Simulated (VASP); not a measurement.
**LiCaCl3: structure and properties in VASP**

Aim: relax LiCaCl3, then compute properties on the relaxed cell. The steps: rough relaxation of the start cell, full relaxation (LDA), density, ELF and potential (LDA), band structure (LDA), density of states (LDA), field gradients at the nuclei (LDA), response to an electric field (LDA) and zone-centre phonons (LDA). The cell is invented: it takes the structure of a Materials Project entry for KCaCl3 (space group 221 there), with some of its atoms replaced by other elements, volume scaled by an estimate. It may not be a known or stable phase.

Method: LDA; plane waves and PAW (Ca_sv, Cl, Li_sv); invented cell, in VASP 6.6.1.

**1. The starting structure**

Before any relaxation, the start is as follows. The structure is cubic, space group Pm-3m (No. 221). The conventional cell has a = 5.070 Å, b = 5.070 Å, c = 5.070 Å, α = 90.00°, β = 90.00°, γ = 90.00°. Ca has 6 Cl at 2.54 Å nearest. Cl has 2 Ca at 2.54 Å nearest. Nearest to Li lie 12 Cl at 3.59 Å. It derives from KCaCl3. it takes the structure of a Materials Project entry for KCaCl3 (space group 221 there), with some of its atoms replaced by other elements, volume scaled by an estimate. Farther neighbours and most contacts between anions are not listed.

Coordinates:

```cif
data_structure
_symmetry_space_group_name_H-M 'P 1'
_symmetry_Int_Tables_number 1
_cell_length_a 5.0704
_cell_length_b 5.0704
_cell_length_c 5.0704
_cell_angle_alpha 90.000
_cell_angle_beta 90.000
_cell_angle_gamma 90.000
_cell_volume 130.36
loop_
_atom_site_label
_atom_site_type_symbol
_atom_site_fract_x
_atom_site_fract_y
_atom_site_fract_z
_atom_site_occupancy
Ca1 Ca 0.50000 0.50000 0.50000 1
Cl2 Cl 0.00000 0.50000 0.50000 1
Cl3 Cl 0.50000 0.00000 0.50000 1
Cl4 Cl 0.50000 0.50000 0.00000 1
Li5 Li 0.00000 0.00000 0.00000 1
```

**2. Rough relaxation of the start cell**

The start is only an estimate, so a cheap relaxation brings it near a minimum before any careful run. LDA, the lowest rung, knows the local density alone.

The input, INCAR:

```
SYSTEM = LiCaCl3
PREC = Normal
ENCUT = 650
EDIFF = 1E-05
NELM = 60
ISMEAR = 0
SIGMA = 0.05
LREAL = .FALSE.
ALGO = Fast
GGA = CA
NBANDS = 23
LORBIT = 11
LWAVE = .FALSE.
LCHARG = .FALSE.
KPAR = 2
IBRION = 2
NSW = 40
ISIF = 3
EDIFFG = -0.04
```

The input, POSCAR:

```
LiCaCl3
1.0
    5.0704090000      0.0000000000      0.0000000000
    0.0000000000      5.0704090000      0.0000000000
    0.0000000000      0.0000000000      5.0704090000
Ca Cl Li
1 3 1
Direct
    0.5000000000      0.5000000000      0.5000000000
    0.0000000000      0.5000000000      0.5000000000
    0.5000000000      0.0000000000      0.5000000000
    0.5000000000      0.5000000000      0.0000000000
    0.0000000000      0.0000000000      0.0000000000
```

The input, KPOINTS:

```
Automatic mesh
0
Gamma
3 3 3
0 0 0
```

Potentials, in the order of the species: Ca_sv, Cl and Li_sv (LDA family, release 64).

The run is started by

```bash
> mpirun -np 2 vasp_std
```

Output:

```text
[banner, memory and clock lines left out]
running    2 mpi-ranks, on    1 nodes
 distrk:  each k-point on    1 cores,    2 groups
 distr:  one band on    1 cores,    1 groups

 POSCAR found type information on POSCAR CaClLi
 POSCAR found :  3 types and       5 ions
 LDA part: xc-table for (Slater(with rela. corr.)+CA(PZ))
 , standard interpolation
 POSCAR, INCAR and KPOINTS ok, starting setup
 FFT: planning ... GRIDC
 FFT: planning ... GRID_SOFT
 FFT: planning ... GRID
 WAVECAR not read
 entering main loop
       N       E                     dE             d eps       ncg     rms          rms(c)
DAV:   1     0.313304626228E+03    0.31330E+03   -0.17298E+04   184   0.160E+03
DAV:   2     0.319043167712E+01   -0.31011E+03   -0.30397E+03   259   0.340E+02
DAV:   3    -0.195084702843E+02   -0.22699E+02   -0.22626E+02   251   0.884E+01
DAV:   4    -0.213624056002E+02   -0.18539E+01   -0.18518E+01   337   0.189E+01
DAV:   5    -0.213825063309E+02   -0.20101E-01   -0.20100E-01   243   0.226E+00    0.548E+00
RMM:   6    -0.206067132683E+02    0.77579E+00   -0.90755E-01   184   0.422E+00    0.359E+00
RMM:   7    -0.203472209324E+02    0.25949E+00   -0.10819E+00   187   0.445E+00    0.161E+00
RMM:   8    -0.203305003630E+02    0.16721E-01   -0.16692E-01   196   0.234E+00    0.477E-01
RMM:   9    -0.203281120468E+02    0.23883E-02   -0.25030E-02   221   0.100E+00    0.338E-01
RMM:  10    -0.203291178514E+02   -0.10058E-02   -0.19245E-02   210   0.690E-01    0.288E-01
RMM:  11    -0.203286798710E+02    0.43798E-03   -0.32395E-03   224   0.369E-01    0.143E-01
RMM:  12    -0.203286876950E+02   -0.78239E-05   -0.16667E-03   228   0.228E-01    0.395E-02
RMM:  13    -0.203287359117E+02   -0.48217E-04   -0.55830E-04   234   0.144E-01    0.975E-03
RMM:  14    -0.203287694436E+02   -0.33532E-04   -0.33978E-04   197   0.957E-02    0.698E-03
RMM:  15    -0.203287873195E+02   -0.17876E-04   -0.17868E-04   167   0.754E-02    0.583E-03
RMM:  16    -0.203288031551E+02   -0.15836E-04   -0.17673E-04   165   0.651E-02    0.211E-03
RMM:  17    -0.203288133486E+02   -0.10194E-04   -0.11121E-04   156   0.544E-02    0.855E-04
RMM:  18    -0.203288239515E+02   -0.10603E-04   -0.11740E-04   134   0.482E-02    0.142E-03
RMM:  19    -0.203288314620E+02   -0.75105E-05   -0.84591E-05   132   0.444E-02
   1 F= -.20328831E+02 E0= -.20328831E+02  d E =-.203288E+02
 curvature:   0.00 expect dE= 0.000E+00 dE for cont linesearch  0.000E+00
 trial: gam= 0.00000 g(F)=  0.000E+00 g(S)=  0.128E+00 ort = 0.000E+00 (trialstep = 0.100E+01)
 search vector abs. value=  0.128E+00
 bond charge predicted
       N       E                     dE             d eps       ncg     rms          rms(c)
DAV:   1    -0.211200294126E+02   -0.79121E+00   -0.16993E+01   191   0.299E+01    0.501E+00
RMM:   2    -0.204899783475E+02    0.63005E+00   -0.13308E+00   194   0.739E+00    0.192E+00
RMM:   3    -0.204001012794E+02    0.89877E-01   -0.77613E-01   198   0.502E+00    0.115E+00
RMM:   4    -0.204043871426E+02   -0.42859E-02   -0.97685E-02   200   0.192E+00    0.532E-01
RMM:   5    -0.203984100948E+02    0.59770E-02   -0.30386E-02   221   0.968E-01    0.111E-01
RMM:   6    -0.203995239342E+02   -0.11138E-02   -0.12338E-02   227   0.644E-01    0.215E-01
RMM:   7    -0.203994001092E+02    0.12382E-03   -0.37726E-03   223   0.403E-01    0.534E-02
RMM:   8    -0.203995768176E+02   -0.17671E-03   -0.19456E-03   216   0.287E-01    0.209E-02
RMM:   9    -0.203997011131E+02   -0.12430E-03   -0.13321E-03   213   0.210E-01    0.155E-02
RMM:  10    -0.203998131188E+02   -0.11201E-03   -0.11320E-03   171   0.172E-01    0.163E-02
RMM:  11    -0.203999016096E+02   -0.88491E-04   -0.91151E-04   170   0.154E-01    0.127E-02
RMM:  12    -0.203999800794E+02   -0.78470E-04   -0.81558E-04   158   0.140E-01    0.179E-02
RMM:  13    -0.204000478019E+02   -0.67722E-04   -0.71853E-04   170   0.136E-01    0.367E-02
RMM:  14    -0.204001084351E+02   -0.60633E-04   -0.63909E-04   156   0.122E-01    0.521E-02
RMM:  15    -0.204001601206E+02   -0.51685E-04   -0.55524E-04   161   0.114E-01    0.625E-02
RMM:  16    -0.204002061522E+02   -0.46032E-04   -0.50186E-04   127   0.103E-01    0.636E-02
RMM:  17    -0.204002459716E+02   -0.39819E-04   -0.43502E-04   132   0.977E-02    0.564E-02
RMM:  18    -0.204002812931E+02   -0.35322E-04   -0.39949E-04   153   0.939E-02    0.517E-02
RMM:  19    -0.204003121409E+02   -0.30848E-04   -0.36770E-04   159   0.920E-02    0.337E-02
RMM:  20    -0.204003398185E+02   -0.27678E-04   -0.32346E-04   155   0.852E-02    0.299E-02
RMM:  21    -0.204003661066E+02   -0.26288E-04   -0.29423E-04   115   0.780E-02    0.313E-02
RMM:  22    -0.204003890974E+02   -0.22991E-04   -0.26135E-04   113   0.753E-02    0.322E-02
RMM:  23    -0.204004108135E+02   -0.21716E-04   -0.24896E-04   113   0.720E-02    0.333E-02
RMM:  24    -0.204004302028E+02   -0.19389E-04   -0.22012E-04   105   0.689E-02    0.346E-02
RMM:  25    -0.204004482009E+02   -0.17998E-04   -0.20710E-04    99   0.664E-02    0.357E-02
RMM:  26    -0.204004644115E+02   -0.16211E-04   -0.18861E-04   112   0.652E-02    0.364E-02
RMM:  27    -0.204004794235E+02   -0.15012E-04   -0.17302E-04    96   0.615E-02    0.375E-02
RMM:  28    -0.204004933725E+02   -0.13949E-04   -0.16059E-04   104   0.599E-02    0.390E-02
RMM:  29    -0.204005063764E+02   -0.13004E-04   -0.14574E-04    97   0.571E-02    0.406E-02
RMM:  30    -0.204005171454E+02   -0.10769E-04   -0.13444E-04   101   0.563E-02    0.406E-02
RMM:  31    -0.204005274035E+02   -0.10258E-04   -0.13051E-04   116   0.549E-02    0.406E-02
RMM:  32    -0.204005363934E+02   -0.89899E-05   -0.11108E-04   117   0.531E-02    0.400E-02
RMM:  33    -0.204005453162E+02   -0.89228E-05   -0.10744E-04    99   0.517E-02    0.411E-02
RMM:  34    -0.204005542362E+02   -0.89200E-05   -0.10614E-04   110   0.504E-02    0.418E-02
RMM:  35    -0.204005616157E+02   -0.73795E-05   -0.87702E-05    94   0.468E-02
   2 F= -.20400562E+02 E0= -.20400562E+02  d E =-.717302E-01
 trial-energy change:   -0.071730  1 .order   -0.071612   -0.128307   -0.014917
 step:   1.1316(harm=  1.1316)  dis= 0.00000  next Energy=   -20.401425 (dE=-0.726E-01)
 bond charge predicted
       N       E                     dE             d eps       ncg     rms          rms(c)
DAV:   1    -0.204149040973E+02   -0.14350E-01   -0.29249E-01   233   0.385E+00    0.688E-01
RMM:   2    -0.204038473814E+02    0.11057E-01   -0.24047E-02   193   0.987E-01    0.260E-01
RMM:   3    -0.204021636124E+02    0.16838E-02   -0.12454E-02   201   0.654E-01    0.151E-01
RMM:   4    -0.204021816918E+02   -0.18079E-04   -0.15604E-03   208   0.256E-01    0.569E-02
RMM:   5    -0.204021378713E+02    0.43820E-04   -0.55016E-04   217   0.130E-01    0.170E-02
RMM:   6    -0.204021524256E+02   -0.14554E-04   -0.18751E-04   203   0.870E-02    0.171E-02
RMM:   7    -0.204021636320E+02   -0.11206E-04   -0.12244E-04   158   0.565E-02    0.473E-03
RMM:   8    -0.204021678635E+02   -0.42315E-05   -0.50821E-05   145   0.438E-02
   3 F= -.20402168E+02 E0= -.20402168E+02  d E =-.733364E-01
 curvature:  -0.57 expect dE=-0.159E-03 dE for cont linesearch -0.159E-03
 trial: gam=-0.04457 g(F)=  0.298E-65 g(S)=  0.281E-03 ort = 0.600E-02 (trialstep = 0.103E+01)
 search vector abs. value=  0.613E-06
 reached required accuracy - stopping structural energy minimisation
```

The job ended after 32 s (2 MPI ranks of AMD EPYC 7R43, shared host; peak memory 0.28 GiB).

The logs omit lines about the potential files and the build; timing stands in the text.

OUTCAR, selected parts (step 2):

```text
ion  position               nearest neighbor table
   1  0.500  0.500  0.500-   2 2.54   3 2.54   4 2.54   4 2.54   3 2.54   2 2.54
   2  0.000  0.500  0.500-   1 2.54   1 2.54
   3  0.500  0.000  0.500-   1 2.54   1 2.54
   4  0.500  0.500  0.000-   1 2.54   1 2.54
   5  0.000  0.000  0.000-

  LATTYP: Found a simple cubic cell.
 ALAT       =     5.0704090000

 Subroutine GETGRP returns: Found 48 space group operations
 (whereof 48 operations were pure point group operations)

The static configuration has the point symmetry O_h .

 Found      4 irreducible k-points:

   k-points           NKPTS =      4   k-points in BZ     NKDIM =      4   number of bands    NBANDS=     23

   dimension x,y,z NGX =    32 NGY =   32 NGZ =   32
   dimension x,y,z NGXF=    64 NGYF=   64 NGZF=   64

   ENCUT  =  650.0 eV  47.77 Ry    6.91 a.u.  10.54 10.54 10.54*2*pi/ulx,y,z

   NELECT =      34.0000    total number of electrons

 k-points in reciprocal lattice and weights: Automatic mesh
   0.00000000  0.00000000  0.00000000       0.037
   0.33333333  0.00000000  0.00000000       0.222
   0.33333333  0.33333333  0.00000000       0.444
   0.33333333  0.33333333  0.33333333       0.296

 average (electrostatic) potential at core
       1 -46.9317       2 -97.9234       3 -97.9234       4 -97.9234       5 -69.4660

 E-fermi :  -0.7027

 k-point     1 :       0.0000    0.0000    0.0000
  band No.  band energies     occupation
    ...
     13      -1.4807      2.00000
     14      -1.4807      2.00000
     15      -1.1552      2.00000
     16      -1.1552      2.00000
     17      -1.1552      2.00000
     18       2.7531      0.00000
     19       4.6420      0.00000
     20       4.6420      0.00000
     21       4.6420      0.00000
     22       6.4298      0.00000
    ...

 k-point     2 :       0.3333    0.0000    0.0000
  band No.  band energies     occupation
    ...
     13      -1.7835      2.00000
     14      -1.7835      2.00000
     15      -1.6056      2.00000
     16      -1.2392      2.00000
     17      -1.2392      2.00000
     18       3.6902      0.00000
     19       4.7286      0.00000
     20       5.4038      0.00000
     21       5.4647      0.00000
     22       5.4649      0.00000
    ...

 k-point     3 :       0.3333    0.3333    0.0000
  band No.  band energies     occupation
    ...
     13      -1.8304      2.00000
     14      -1.8133      2.00000
     15      -1.7718      2.00000
     16      -1.5727      2.00000
     17      -1.0659      2.00000
     18       4.3298      0.00000
     19       5.4982      0.00000
     20       5.5358      0.00000
     21       5.6774      0.00000
     22       5.8780      0.00000
    ...

  Total        0.0984462      0.0984462      0.0984462     -0.0000000      0.0000000     -0.0000000
  in kB        1.1302411      1.1302411      1.1302411     -0.0000000      0.0000000     -0.0000000
  external PRESSURE =       1.1302411 kB  Pullay stress =       0.0000000 kB

  energy-cutoff  :      650.00
  volume of cell :      139.55
      direct lattice vectors                 reciprocal lattice vectors
     5.186959283  0.000000000  0.000000000     0.192791180 -0.000000000  0.000000000
     0.000000000  5.186959283  0.000000000    -0.000000000  0.192791180  0.000000000
    -0.000000000 -0.000000000  5.186959283    -0.000000000 -0.000000000  0.192791180

 POSITION                                       TOTAL-FORCE (eV/Angst)
 -----------------------------------------------------------------------------------
      2.59348      2.59348      2.59348        -0.000000     -0.000000      0.000000
      0.00000      2.59348      2.59348        -0.000000     -0.000000      0.000000
      2.59348     -0.00000      2.59348         0.000000     -0.000000      0.000000
      2.59348      2.59348      0.00000         0.000000      0.000000      0.000000
      0.00000      0.00000      0.00000         0.000000      0.000000      0.000000
 -----------------------------------------------------------------------------------
    total drift:                                0.000000     -0.000000     -0.000000

  FREE ENERGIE OF THE ION-ELECTRON SYSTEM (eV)
  ---------------------------------------------------
  free  energy   TOTEN  =       -20.4021678635 eV

  energy  without entropy=      -20.4021678635  energy(sigma->0) =      -20.40216786

 reached required accuracy - stopping structural energy minimisation

 total charge
# of ion       s       p       d       tot
------------------------------------------
    1        2.039   5.872   0.301   8.212
    2        1.589   3.558   0.000   5.146
    3        1.589   3.558   0.000   5.146
    4        1.589   3.558   0.000   5.146
    5        1.984   0.005   0.000   1.989
--------------------------------------------------
tot          8.789  16.550   0.301  25.640

[... 1 further part left out ...]
```

The gap is read on the k-mesh alone, so it is an upper bound where the band edges lie off the mesh. This relaxation is a rough one on cheap settings, only to bring the start near its minimum. The run keeps the 48 symmetry operations of its start, so it cannot find a distortion of lower symmetry.

Relaxation path:

```tsv
step	energy less that of the first step (eV)	largest force (eV/Å)	pressure (GPa)	volume (Å³)
1	0.0000	0.0000	2.59	130.36
2	-0.0717	0.0000	0.28	138.46
3	-0.0733	0.0000	0.11	139.55
```

```tsv
conventional cell, symmetrised	before	after	change
a (Å)	5.070	5.187	+2.3 %
b (Å)	5.070	5.187	+2.3 %
c (Å)	5.070	5.187	+2.3 %
volume (Å³/atom)	26.07	27.91	+7.1 %
```

The relaxed structure:

```xyz
5
Lattice="5.1870 0.0000 0.0000 0.0000 5.1870 0.0000 0.0000 0.0000 5.1870" Properties=species:S:1:pos:R:3 pbc="T T T"
Ca    2.5935    2.5935    2.5935
Cl    0.0000    2.5935    2.5935
Cl    2.5935    0.0000    2.5935
Cl    2.5935    2.5935    0.0000
Li    0.0000    0.0000    0.0000
```

A gap read on the k-mesh alone can miss the band edges.

This step gave:

```
electrons                       : 34
bands                           : 23
irreducible k-points            : 4
symmetry operations             : 48
free energy (TOTEN)             : -20.40 eV
Fermi energy                    : -0.7027 eV
pressure                        : 0.1130 GPa
metallic                        : no
valence top at k                : 0.3333, 0.3333, 0.3333
conduction bottom at k          : 0, 0, 0
least direct gap at k           : 0, 0, 0
SCF cycles over all ionic steps : 62
gap on the k-mesh               : 3.770 eV
least direct gap on the k-mesh  : 3.908 eV
```

It ends with forces that vanish by symmetry and a pressure of 0.11 GPa.

(Continued in part 2 of 6.)

[Lines on the potential files, build, host, timing and source positions are cut from VASP's logs without a mark.]

[Logs are printed without paths, hosts, clocks, repeated set-up lines and the standing remarks that a program may print on its own settings, such as how far it seeks lower states.]

[Hosts, paths, dates, database ids (printed as entryN), source tags and the programs' standing remarks are cut or masked in the printed files.]

[A measured line is paired with the nearest computed mode of its activity, which favours agreement.]

[In band tables of VASP the shares of atoms and orbitals are scaled to a sum of 1 inside the atoms' spheres.]
